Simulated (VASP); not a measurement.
Crystal: TaAlO3.

```
Ta Al O
1.0
    -1.88760    1.88760    4.19225
     1.88760   -1.88760    4.19225
     1.88760    1.88760   -4.19225
Ta Al O
1 1 3
Cartesian
  0.0000 0.0000 1.8818
  0.0000 0.0000 4.8339
  0.0000 1.8876 2.8539
  1.8876 0.0000 2.8539
  0.0000 0.0000 8.1838
```

The cell was built by a generator and needn't be a form met in nature.

- Program: VASP 6.6.1
- Task: relaxation of cell and atoms
- Functional: PBE
- Potentials or basis: VASP PAW PBE potentials, release 64 (Ta_pv, Al, O)
- Cutoff: 520 eV
- k mesh: 5 × 5 × 5
- Occupations: gaussian, width 0.15 eV
- Spin: no spin polarisation

At the start: pressure -6.2 GPa; volume 11.95 Å³/atom.

**Question.** Where does the relaxation end?

**Answer.** Over 14 steps the energy falls by 962.1 meV/atom and the volume is 14.98 Å³/atom (+25.4 %); space group I4mm (No. 107, to 0.05 Å).

The path:
| step | energy change (eV) | largest force (eV/Å) | pressure (GPa) | volume (Å³) |
| --- | --- | --- | --- | --- |
| 1 | 0.0000 | 7.2064 | -6.22 | 59.75 |
| 2 | -1.7156 | 9.3407 | 34.62 | 55.78 |
| 3 | -1.9473 | 4.7539 | 19.83 | 56.67 |
| 4 | -3.6895 | 1.4787 | 8.78 | 62.80 |
| 5 | -4.2156 | 3.6552 | -2.16 | 69.79 |
| 6 | -4.2412 | 2.7432 | 0.02 | 68.40 |
| 7 | -4.6960 | 1.0259 | 2.20 | 71.76 |
| 8 | -4.7104 | 1.7996 | 3.01 | 72.59 |
| 9 | -4.6672 | 2.4592 | -5.60 | 76.90 |
| 10 | -4.7892 | 0.7992 | -1.33 | 74.46 |
| 11 | -4.7893 | 0.7409 | -1.09 | 74.38 |
| 12 | -4.8057 | 0.2371 | 1.21 | 74.18 |
| 13 | -4.8058 | 0.1976 | 1.07 | 74.19 |
| 14 | -4.8107 | 0.0513 | -0.23 | 74.90 |

Final structure:
```xyz
5
Lattice="-1.9846 1.9846 4.7543 1.9846 -1.9846 4.7543 1.9846 1.9846 -4.7543" Properties=species:S:1:pos:R:3 pbc="T T T"
Ta    0.0000    0.0000    2.4630
Al    0.0000    0.0000    5.5756
O     0.0000    1.9846    2.5885
O     1.9846    0.0000    2.5885
O     1.9846    1.9846   -4.1083
```

Caveat: the k mesh is coarse (spacing up to 0.47 Å⁻¹), so the values aren't converged; the volume moved by over 15 % at a fixed basis, so the end points are rough.

Time and hardware: the PBE cell relaxation behind this (5 atoms in its input) took 62 s on one MPI rank of AMD EPYC 9R45 (Zen 5). Command: `mpirun -np 1 vasp_std > vasp.out`. The host was shared with other jobs, which can slow a run.
